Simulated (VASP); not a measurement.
All values below come from PBE GGA, VASP's PBE PAW potentials (set 64) (plane waves; VASP).

VASP ran on this input.

INCAR:
```
ISPIN = 2
ENCUT = 300   # plane-wave cut-off (eV)
SIGMA = 0.2
ISIF = 2   # forces and stress, cell fixed
GGA = PE   # PBE
MAGMOM = 0.0 4.0 4.0 4.0
ALGO = Normal
NELM = 100   # most electronic steps
LASPH = T   # aspherical one-centre terms
SYSTEM = Mn3As
LWAVE = F
EDIFF = 1E-6
LREAL = F   # projection in real space or not
LMAXMIX = 4   # l cut-off of mixed one-centre charges
PREC = Accurate
ISMEAR = 0
LORBIT = 11   # lm-projected
LCHARG = F
```

File KPOINTS:
```
kpoints
0
gamma
 5 5 5
```

**POSCAR**
```
Mn3As
4.2929560
  0.0000000000   0.7071067116   0.7071067116
  0.7071067116   0.0000000000   0.7071067116
  0.7071067116   0.7071067116   0.0000000000
As Mn
1 3
Cart
 -0.0011448058   0.0041372814   0.0115413957
  0.7041828253   0.7133045019   0.7041439344
  0.3515600220   0.3585391652   0.3557807419
  1.0667228003   1.0453391862   1.0498547697
```

POTCAR, in this order: As Mn_pv (PBE.64 set). Program: vasp_std.

At this cut-off the stress carries a Pulay error, which pulls relaxed volumes low. The moments were started parallel, and other spin orders were not tried in this run.

Task: Estimate the energy per atom (σ→0), cell moment, pressure, largest force, band gap (on the k-mesh).

Result: 
- energy per atom (σ→0) = -7.703 eV/atom
- cell moment = 7.59 μB
- band gap (on the k-mesh) = none (metal, semimetal or under 0.01 eV)
- pressure = -111.4 kbar
- largest force = 0.471 eV/Å

OSZICAR:
```
...
DAV:  13    -0.308589893097E+02    0.43403E-03   -0.11249E-02  8768   0.109E+00    0.443E-01
DAV:  14    -0.308599707968E+02   -0.98149E-03   -0.19804E-03  8368   0.429E-01    0.198E-01
DAV:  15    -0.308599628451E+02    0.79517E-05   -0.84917E-04  9216   0.252E-01    0.785E-02
DAV:  16    -0.308599996191E+02   -0.36774E-04   -0.11944E-04  8936   0.960E-02    0.375E-02
DAV:  17    -0.308600059567E+02   -0.63377E-05   -0.31291E-05  9592   0.502E-02    0.164E-02
DAV:  18    -0.308600071102E+02   -0.11535E-05   -0.59410E-06  7440   0.270E-02    0.105E-02
DAV:  19    -0.308600071965E+02   -0.86321E-07   -0.92147E-07  4256   0.813E-03
   1 F= -.30860007E+02 E0= -.30810955E+02  d E =-.981042E-01  mag=     7.5902
```

The structure was generated: Mn3As was put into an ordered model structure, which need not be its known phase. The cell was not relaxed at this level, atoms are displaced from their ideal sites. The k-mesh is coarse (spacing up to 0.36 per Å, 2π included), so the numbers may not be converged in it.
